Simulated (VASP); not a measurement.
Here is the system:

```
NbN
1.0
    0.00000     2.17764     2.17764
    2.17764     0.00000     2.17764
    2.17764     2.17764     0.00000
Nb N
1 1
Direct
  0.00000   0.00000   0.00000
  0.50000   0.50000   0.50000
```

These are LDA (Ceperley-Alder, Perdew-Zunger), VASP's LDA PAW potentials (set 64) (plane waves; VASP) values and carry that method's errors. Numerical set-up: 520 eV cut-off, 16×16×16 Γ-centred mesh, tetrahedra with Blöchl corrections, potentials Nb_sv N.

Tabulate the total density of states (states/eV per cell) against energy (eV; zero at the valence-band maximum or, without a gap, the Fermi level).

```
E (eV) | DOS (states/eV)
    -9.98 |  0.00
    -9.62 |  0.00
    -9.26 |  0.04
    -8.90 | ## 0.24
    -8.66 | ### 0.37
    -8.30 | ###### 0.73
    -7.94 | ######## 0.97
    -7.58 | ######### 1.09
    -7.22 | ######## 1.00
    -6.86 | ################# 2.16
    -6.50 | ################## 2.28
    -6.14 | ############################## 3.82
    -5.90 | ################## 2.24
    -5.54 | ######### 1.20
    -5.18 | ####### 0.83
    -4.82 | ##### 0.58
    -4.46 | ### 0.37
    -4.10 | # 0.14
    -3.74 | # 0.19
    -3.38 | ## 0.22
    -3.14 | ## 0.26
    -2.78 | ### 0.33
    -2.42 | ### 0.40
    -2.06 | #### 0.52
    -1.70 | #### 0.57
    -1.34 | ##### 0.62
    -0.98 | ##### 0.69
    -0.62 | ###### 0.78
    -0.38 | ####### 0.88
    -0.02 | ####### 0.85
     0.34 | ####### 0.95
     0.70 | ######### 1.10
     1.06 | ############ 1.48
     1.42 | ############## 1.78
     1.78 | ################## 2.29
     2.14 | ############### 1.97
     2.38 | ############# 1.63
     2.74 | ################ 2.08
     3.10 | ##### 0.66
     3.46 | ###### 0.73
```
Within 2 eV below the Fermi level the largest weight inside VASP's projection spheres is Nb d, then N p.

The compound is NbN in the rock salt structure, the cubic δ form, which competes with hexagonal ones. It was relaxed first.
